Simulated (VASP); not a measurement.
Method: PBEsol GGA, VASP's PBE PAW potentials (set 64) (plane waves; VASP 6.6.1).

A VASP calculation is set up with these files.

### INCAR
```
ALGO = Normal
CSHIFT = 0.1
EDIFF = 1E-7
ENCUT = 400
GGA = PS
ISMEAR = 0
LASPH = T
LCHARG = F
LMAXMIX = 4
LOPTICS = T
LREAL = F
LWAVE = F
NBANDS = 27
NEDOS = 1001
NELM = 100
PREC = Accurate
SIGMA = 0.01
SYSTEM = CsH
```

### KPOINTS
```
Automatic
0
gamma
  9 9 9
```

### POSCAR
```
CsH
1
    3.7242038107     0.0000000000     0.0000000000
    0.0000000000     3.7242038107     0.0000000000
    0.0000000000     0.0000000000     3.7242038107
Cs H
1 1
Direct
  0.0000000000   0.0000000000   0.0000000000
  0.5000000000   0.5000000000   0.5000000000
```

POTCAR, in this order: Cs_sv H (PBE.64 set). Program: vasp_std.

Output

### OSZICAR
```
       N       E                     dE             d eps       ncg     rms          rms(c)
DAV:   1     0.354076194304E+02    0.35408E+02   -0.33453E+03  1890   0.259E+02
DAV:   2    -0.351671018834E+01   -0.38924E+02   -0.36773E+02  2431   0.690E+01
DAV:   3    -0.521562780668E+01   -0.16989E+01   -0.16873E+01  2277   0.132E+01
DAV:   4    -0.522143299565E+01   -0.58052E-02   -0.58047E-02  2252   0.802E-01
DAV:   5    -0.522144391987E+01   -0.10924E-04   -0.10924E-04  2207   0.384E-02    0.318E+00
DAV:   6    -0.467185236867E+01    0.54959E+00   -0.38932E-01  2168   0.124E+00    0.129E+00
DAV:   7    -0.454899360783E+01    0.12286E+00   -0.27561E-01  2242   0.105E+00    0.469E-01
DAV:   8    -0.455543140198E+01   -0.64378E-02   -0.25813E-02  2095   0.367E-01    0.125E-01
DAV:   9    -0.455444503349E+01    0.98637E-03   -0.17540E-03  2225   0.961E-02    0.254E-02
DAV:  10    -0.455445099848E+01   -0.59650E-05   -0.19773E-04  2222   0.314E-02    0.189E-02
DAV:  11    -0.455445507025E+01   -0.40718E-05   -0.73521E-06  2120   0.529E-03    0.504E-03
DAV:  12    -0.455445437792E+01    0.69233E-06   -0.18160E-06  2149   0.250E-03    0.267E-03
DAV:  13    -0.455445445478E+01   -0.76858E-07   -0.41214E-07  2253   0.164E-03
   1 F= -.45544545E+01 E0= -.45544545E+01  d E =-.349932E-24
 imaginary and real dielectric function
```

### OUTCAR
```
------------------------ aborting loop because EDIFF is reached ----------------------------------------
  FORCE on cell =-STRESS in cart. coord.  units (eV):
  Direction    XX          YY          ZZ          XY          YZ          ZX
  --------------------------------------------------------------------------------------
  Total       -0.0099923     -0.0099923     -0.0099923      0.0000000     -0.0000000     -0.0000000
  in kB       -0.3099402     -0.3099402     -0.3099402      0.0000000     -0.0000000     -0.0000000
  external PRESSURE =      -0.3099402 kB  Pullay stress =       0.0000000 kB
  volume of cell :       51.65
      direct lattice vectors                 reciprocal lattice vectors
     3.724203811  0.000000000  0.000000000     0.268513769  0.000000000  0.000000000
     0.000000000  3.724203811  0.000000000     0.000000000  0.268513769  0.000000000
     0.000000000  0.000000000  3.724203811     0.000000000  0.000000000  0.268513769
 POSITION                                       TOTAL-FORCE (eV/Angst)
 -----------------------------------------------------------------------------------
      0.00000      0.00000      0.00000         0.000000      0.000000      0.000000
      1.86210      1.86210      1.86210         0.000000      0.000000      0.000000
 -----------------------------------------------------------------------------------
    total drift:                               -0.000000      0.000000      0.000000
  FREE ENERGIE OF THE ION-ELECTRON SYSTEM (eV)
  ---------------------------------------------------
  free  energy   TOTEN  =        -4.5544544548 eV

  energy  without entropy=       -4.5544544548  energy(sigma->0) =       -4.55445445

 plasma frequency squared (from intraband transitions) (eV^2)
  --------------------------------------------------------------------------------------
       0.000       0.000       0.000
       0.000       0.000       0.000
       0.000       0.000       0.000

 plasma frequency squared (from interband transitions, int dw w eps(2)(w)) (eV^2)
  --------------------------------------------------------------------------------------
     272.158       0.000      -0.000       0.000      -0.000      -0.000
      -0.000      -0.000     272.158       0.000      -0.000       0.000
      -0.000       0.000      -0.000      -0.000     272.158       0.000
```
(Selected blocks of OUTCAR.)

The dielectric response may not be converged in the k-mesh; for small gaps it tends to come out too large.

The structure comes from a computed database's CsH entry (Pm-3m); how it stands against other phases isn't given here. It was relaxed first, which changed the volume by -7 %.
